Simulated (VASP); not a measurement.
Method: PBE GGA with D3 dispersion (zero damping), VASP's PBE PAW potentials (set 64) (plane waves; VASP).

Input for VASP

### INCAR
```
ALGO=Normal
EDIFF=1E-6
EDIFFG=-0.02
ENCUT=520
GGA=PE
IBRION=2
ISIF=3
ISMEAR=1
IVDW=11
LASPH=.True.
LCHARG=.False.
LMAXMIX=4
LREAL=.False.
LWAVE=.False.
NELM=100
NSW=60
PREC=Accurate
SIGMA=0.1
SYSTEM=TiS2
```

**KPOINTS**
```
Automatic mesh
0
Gamma
9 9 5
0 0 0
```

**POSCAR**
```
TiS2
1.0
  1.6994690578  -2.9435671234   0.0000000000
  1.6994690578   2.9435671234   0.0000000000
  0.0000000000   0.0000000000   5.6887049302
Ti S
1 2
Cart
  0.0000000000   0.0000000000   0.0000000000
  1.6994690578   0.9811910035   1.4195404189
  1.6994690578  -0.9811910035   4.2691645113
```

POTCAR, in this order: Ti_sv S (PBE.64 set). Program: vasp_std.

Task: What will the output report for the number of irreducible k-points (NKPTS), largest plane-wave count, number of space-group operations, FFT grid (NGX, NGY, NGZ)?

Result: 
```json
{
  "number of irreducible k-points (NKPTS)": "50",
  "largest_plane_wave_count": "1549",
  "number_of_space_group_operations": "12",
  "FFT grid (NGX, NGY, NGZ)": "28 × 28 × 42"
}
```

The compound is TiS2 in the 1T layered structure. This run relaxes it. Symmetry was kept, so distortions that lower it aren't found. The start is the result of an earlier pass.
